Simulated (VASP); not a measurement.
Computed with vdW-DF-cx, VASP's PBE PAW potentials (set 64) (plane waves; VASP).

A VASP calculation is set up with these files.

File KPOINTS:
```
Automatic mesh
0
Gamma
12 12 12
0 0 0
```

INCAR:
```
SYSTEM  =  Ca
PREC  =  Accurate; ENCUT  =  520; LREAL  =  .FALSE.
LASPH  =  .TRUE.
EDIFF  =  1E-7; NELM  =  100; ALGO  =  Normal
ISMEAR  =  1; SIGMA  =  0.1
GGA  =  CX; LUSE_VDW  =  .TRUE.; AGGAC  =  0.0
ISIF  =  2
LWAVE  =  .FALSE.; LCHARG  =  .FALSE.
```

POSCAR:
```
Ca
1
    0.0000000000     2.7381501741     2.7381501741
    2.7381501741     0.0000000000     2.7381501741
    2.7381501741     2.7381501741     0.0000000000
Ca
1
Direct
  0.0000000000   0.0000000000   0.0000000000
```

POTCAR, in this order: Ca_sv (PBE.64 set). Program: vasp_std.

The resulting files:

OUTCAR:
```
 ion  position               nearest neighbor table
   1  0.000  0.000  0.000-
  LATTYP: Found a face centered cubic cell.
 ALAT       =     5.4763003482
 Subroutine PRICEL returns:
 Original cell was already a primitive cell.
 Subroutine GETGRP returns: Found 48 space group operations
The static configuration has the point symmetry O_h .
The dynamic configuration has the point symmetry O_h .
 Subroutine INISYM returns: Found 48 space group operations
 Subroutine IBZKPT returns following result:
 Found     72 irreducible k-points:

 Following reciprocal coordinates:
            Coordinates               Weight
  0.000000  0.000000  0.000000      1.000000
  0.083333  0.000000  0.000000      8.000000
  0.166667  0.000000  0.000000      8.000000
  0.250000  0.000000  0.000000      8.000000
  0.333333  0.000000  0.000000      8.000000
  0.416667  0.000000  0.000000      8.000000
  0.500000  0.000000  0.000000      4.000000
  0.083333  0.083333  0.000000      6.000000
  0.166667  0.083333  0.000000     24.000000
  0.250000  0.083333  0.000000     24.000000
  0.333333  0.083333  0.000000     24.000000
  0.416667  0.083333  0.000000     24.000000
  0.500000  0.083333  0.000000     24.000000
 -0.416667  0.083333  0.000000     24.000000
 -0.333333  0.083333  0.000000     24.000000
 -0.250000  0.083333  0.000000     24.000000
 -0.166667  0.083333  0.000000     24.000000
 -0.083333  0.083333  0.000000     12.000000
  0.166667  0.166667  0.000000      6.000000
  0.250000  0.166667  0.000000     24.000000
  0.333333  0.166667  0.000000     24.000000
  0.416667  0.166667  0.000000     24.000000
  0.500000  0.166667  0.000000     24.000000
 -0.416667  0.166667  0.000000     24.000000
 -0.333333  0.166667  0.000000     24.000000
 -0.250000  0.166667  0.000000     24.000000
 -0.166667  0.166667  0.000000     12.000000
  0.250000  0.250000  0.000000      6.000000
  0.333333  0.250000  0.000000     24.000000
  0.416667  0.250000  0.000000     24.000000
  0.500000  0.250000  0.000000     24.000000
 -0.416667  0.250000  0.000000     24.000000
 -0.333333  0.250000  0.000000     24.000000
 -0.250000  0.250000  0.000000     12.000000
  0.333333  0.333333  0.000000      6.000000
  0.416667  0.333333  0.000000     24.000000
  0.500000  0.333333  0.000000     24.000000
 -0.416667  0.333333  0.000000     24.000000
 -0.333333  0.333333  0.000000     12.000000
  0.416667  0.416667  0.000000      6.000000
   k-points           NKPTS =     72   k-points in BZ     NKDIM =     72   number of bands    NBANDS=      9
   number of dos      NEDOS =    301   number of ions     NIONS =      1
   total plane-waves  NPLWV =  27000
   dimension x,y,z NGX =    30 NGY =   30 NGZ =   30
   dimension x,y,z NGXF=    60 NGYF=   60 NGZF=   60
   ions per type =               1
   PREC   = accura    normal or accurate (medium, high low for compatibility)
   ISTART =      0    job   : 0-new  1-cont  2-samecut
   ICHARG =      2    charge: 1-file 2-atom 10-const
   ISPIN  =      1    spin polarized calculation?
   LNONCOLLINEAR =      F non collinear calculations
   LSORBIT =      F    spin-orbit coupling
   INIWAV =      1    electr: 0-lowe 1-rand  2-diag
   ENCUT  =  520.0 eV  38.22 Ry    6.18 a.u.   7.20  7.20  7.20*2*pi/ulx,y,z
   NELM   =    100;   NELMIN=  2; NELMDL= -5     # of ELM steps
   EDIFF  = 0.1E-06   stopping-criterion for ELM
   LREAL  =      F    real-space projection
   NLSPLINE    = F    spline interpolate recip. space projectors
   LMAXMIX     =    2 max onsite mixed and CHGCAR
   VOSKOWN=      0    Vosko Wilk Nusair interpolation
...
```

**OSZICAR**
```
       N       E                     dE             d eps       ncg     rms          rms(c)
DAV:   1     0.647087082862E+02    0.64709E+02   -0.50902E+03  1296   0.100E+03
DAV:   2     0.178655016926E+01   -0.62922E+02   -0.62687E+02  1334   0.228E+02
DAV:   3     0.474411411178E+00   -0.13121E+01   -0.13031E+01  1985   0.342E+01
DAV:   4     0.406638557165E+00   -0.67773E-01   -0.67715E-01  1936   0.559E+00
DAV:   5     0.405399015882E+00   -0.12395E-02   -0.12389E-02  2071   0.507E-01    0.221E+00
DAV:   6     0.408344120215E+00    0.29451E-02   -0.11567E-02  1680   0.134E+00    0.135E+00
DAV:   7     0.407225025741E+00   -0.11191E-02   -0.19787E-02  1425   0.186E+00    0.985E-02
DAV:   8     0.407488689619E+00    0.26366E-03   -0.17215E-03  1467   0.441E-01    0.268E-02
DAV:   9     0.407446913417E+00   -0.41776E-04   -0.15265E-04  2061   0.107E-01    0.123E-02
DAV:  10     0.407449080594E+00    0.21672E-05   -0.18266E-05  1743   0.471E-02    0.120E-03
DAV:  11     0.407449102341E+00    0.21747E-07   -0.66152E-07  1933   0.691E-03
   1 F= 0.40744910E+00 E0= 0.40776205E+00  d E =-.938855E-03
```

### OUTCAR
```
------------------------ aborting loop because EDIFF is reached ----------------------------------------
  FORCE on cell =-STRESS in cart. coord.  units (eV):
  Direction    XX          YY          ZZ          XY          YZ          ZX
  --------------------------------------------------------------------------------------
  Total       -0.0061134     -0.0061134     -0.0061134      0.0000000      0.0000000     -0.0000000
  in kB       -0.2385579     -0.2385579     -0.2385579      0.0000000      0.0000000     -0.0000000
  external PRESSURE =      -0.2385579 kB  Pullay stress =       0.0000000 kB
  volume of cell :       41.06
      direct lattice vectors                 reciprocal lattice vectors
     0.000000000  2.738150174  2.738150174    -0.182605032  0.182605032  0.182605032
     2.738150174  0.000000000  2.738150174     0.182605032 -0.182605032  0.182605032
     2.738150174  2.738150174  0.000000000     0.182605032  0.182605032 -0.182605032
 POSITION                                       TOTAL-FORCE (eV/Angst)
 -----------------------------------------------------------------------------------
      0.00000      0.00000      0.00000         0.000000      0.000000     -0.000000
 -----------------------------------------------------------------------------------
    total drift:                               -0.000000     -0.000000     -0.000000
  FREE ENERGIE OF THE ION-ELECTRON SYSTEM (eV)
  ---------------------------------------------------
  free  energy   TOTEN  =         0.4074491023 eV

  energy  without entropy=        0.4083879569  energy(sigma->0) =        0.40776205
```
(Selected blocks of OUTCAR.)

File OUTCAR:
```
 val. band max:        1.9885396519   @ k =  -0.3333   0.5000   0.1667

 cond. band min:       2.0275170649   @ k =  -0.3333   0.3333   0.1667


 Fermi energy:         2.0203721789

 k-point     1 :       0.0000    0.0000    0.0000
  band No.  band energies     occupation
      1     -39.8011      2.00000
      2     -20.8002      2.00000
      3     -20.8002      2.00000
      4     -20.8002      2.00000
      5      -2.0373      2.00000
      6       4.3999      0.00000
      7       4.3999      0.00000
      8       4.3999      0.00000
      9       5.4974      0.00000

 k-point     2 :       0.0833    0.0000    0.0000
  band No.  band energies     occupation
      1     -39.8001      2.00000
      2     -20.8107      2.00000
      3     -20.8016      2.00000
      4     -20.8016      2.00000
      5      -1.9159      2.00000
      6       4.2680      0.00000
      7       4.4461      0.00000
      8       4.4461      0.00000
      9       5.4569      0.00000

 k-point     3 :       0.1667    0.0000    0.0000
  band No.  band energies     occupation
      1     -39.7972      2.00000
      2     -20.8391      2.00000
      3     -20.8055      2.00000
      4     -20.8055      2.00000
      5      -1.5603      2.00000
      6       3.9236     -0.00000
      7       4.5363      0.00000
      8       4.5363      0.00000
      9       5.4040      0.00000

 k-point     4 :       0.2500    0.0000    0.0000
  band No.  band energies     occupation
      1     -39.7933      2.00000
      2     -20.8777      2.00000
      3     -20.8108      2.00000
      4     -20.8108      2.00000
      5      -0.9973      2.00000
      6       3.4587     -0.00000
      7       4.5358      0.00000
      8       4.5358      0.00000
      9       5.5081      0.00000

 k-point     5 :       0.3333    0.0000    0.0000
  band No.  band energies     occupation
      1     -39.7894      2.00000
      2     -20.9158      2.00000
      3     -20.8160      2.00000
...
```

The compound is Ca in the fcc structure. It was relaxed first, which changed the volume by -5 %.
